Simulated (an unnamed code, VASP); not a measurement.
# One calculation of CuF, two programs

```xyz
4
Lattice="3.5087 0.0000 0.0000 -1.7543 3.0386 0.0000 0.0000 0.0000 4.9011" Properties=species:S:1:pos:R:3 pbc="T T T"
Cu    0.0000    2.0257    1.2253
Cu    1.7543    1.0129    3.6758
F     1.7543    1.0129    1.2253
F     0.0000    2.0257    3.6758
```

Change from the starting cell: uniaxial_z strain -3.6%.

Alike in both runs: task single point; functional PBE; k mesh 12 × 12 × 6; occupations fermi-dirac, width 0.02 eV; no spin polarisation.

```csv
,VASP,unnamed code
version,VASP 6.6.1,unnamed code
potentials or method,"VASP PAW PBE potentials, release 64 (Cu, F)","plane waves, PAW"
plane-wave cutoff (eV),520,420
valence electrons in the cell,36,52
```

```csv
,VASP,unnamed code,unnamed code less VASP
pressure (GPa),6.8,6.6,-0.23
largest component of the traceless stress (GPa),0.36,0.02,-0.343
```

With one functional, cell and mesh, what is left measures potentials, basis and numerics. The two sets of potentials don't hold the same shells in valence.

Caveats: the run has no spin polarisation.

Cost of the runs:

|  | VASP | unnamed code |
| --- | --- | --- |
| wall time | not given | 5.1 s |
| run on | 1 core | 4 threads |
| processor | Intel Xeon 6975P-C (Granite Rapids) | not recorded |
| launch command | `mpirun -np 1 vasp_std > vasp.out` | `dft run input.yaml --threads 4 --pin off --max-ram 3686MiB --backend cpu --events-out ev --progress --plain --runs-dir out` |

Each run was timed once on a host shared with other jobs, which can slow it. A time includes anything else that the run computed. The unnamed code was a development build. These times show the scale of the cost.
